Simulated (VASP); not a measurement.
Calculation: r2SCAN+rVV10, VASP's PBE PAW potentials (set 64) (plane waves; VASP 6.6.1).

VASP ran on this input.

POSCAR:
```
Mg
1
    1.5901696536    -2.7542550739     0.0000000000
    1.5901696536     2.7542550739     0.0000000000
    0.0000000000     0.0000000000     5.0921793039
Mg
2
Direct
  0.3333330000   0.6666670000   0.2500000000
  0.6666670000   0.3333330000   0.7500000000
```

File KPOINTS:
```
Automatic mesh
0
Gamma
15 15 8
```

### KPOINTS_OPT
```
k-points along high-symmetry lines
6
Line-mode
Reciprocal
  0.000000   0.000000   0.000000 ! GAMMA
 -0.000000   0.500000   0.000000 ! M

 -0.000000   0.500000   0.000000 ! M
 -0.333333   0.666667   0.000000 ! K

 -0.333333   0.666667   0.000000 ! K
  0.000000   0.000000   0.000000 ! GAMMA

  0.000000   0.000000   0.000000 ! GAMMA
  0.000000   0.000000   0.500000 ! A

  0.000000   0.000000   0.500000 ! A
 -0.000000   0.500000   0.500000 ! L

 -0.000000   0.500000   0.500000 ! L
 -0.333333   0.666667   0.500000 ! H

 -0.333333   0.666667   0.500000 ! H
  0.000000   0.000000   0.500000 ! A

 -0.000000   0.500000   0.500000 ! L
 -0.000000   0.500000   0.000000 ! M

 -0.333333   0.666667   0.500000 ! H
 -0.333333   0.666667   0.000000 ! K
```

**INCAR**
```
NEDOS  =  601
LASPH  =  .TRUE.   # aspherical one-centre terms
LMIXTAU  =  .TRUE.
SYSTEM  =  Mg
ISIF  =  2   # forces and stress, cell fixed
EDIFF  =  1E-7   # SCF stop (eV)
NELM  =  100   # most electronic steps
CPARAM  =  0.0093
LWAVE  =  .FALSE.
ALGO  =  Normal
LREAL  =  .FALSE.   # projection in real space or not
METAGGA  =  R2SCAN
LUSE_VDW  =  .TRUE.
ENCUT  =  520
ISMEAR  =  -5   # tetrahedra, Bloechl
BPARAM  =  11.95
LORBIT  =  11
PREC  =  Accurate
LCHARG  =  .FALSE.
```

POTCAR, in this order: Mg (PBE.64 set). Program: vasp_std.

For a metal the tetrahedron method with Blöchl corrections gives inexact stress and forces.

Task: Predict the energy per atom (σ→0), band gap (over mesh and band path).

Result: 
The energy per atom (σ→0), counted from the reference atoms of VASP's PAW potentials and so not a cohesive energy, comes out as -388.7 kJ/mol of atoms and the band gap (over mesh and band path) is none (metal, semimetal or under 0.01 eV).

**OSZICAR**
```
...
DAV:  12    -0.805750887510E+01    0.29448E-04   -0.14866E-06  2226   0.982E-03    0.654E-04
DAV:  13    -0.805751718194E+01   -0.83068E-05   -0.79401E-07  1830   0.112E-02    0.176E-04
DAV:  14    -0.805751429214E+01    0.28898E-05   -0.16211E-07  1830   0.383E-03    0.408E-05
DAV:  15    -0.805751378341E+01    0.50873E-06   -0.44170E-09  1056   0.460E-04    0.428E-05
DAV:  16    -0.805751361972E+01    0.16368E-06   -0.11942E-09  1008   0.302E-04    0.111E-05
DAV:  17    -0.805751371890E+01   -0.99180E-07   -0.19574E-10  1032   0.119E-04
   1 F= -.80575137E+01 E0= -.80575137E+01  d E =0.000000E+00
       N       E                     dE             ncg
```

The solid is elemental Mg in the hcp structure. It was relaxed first.
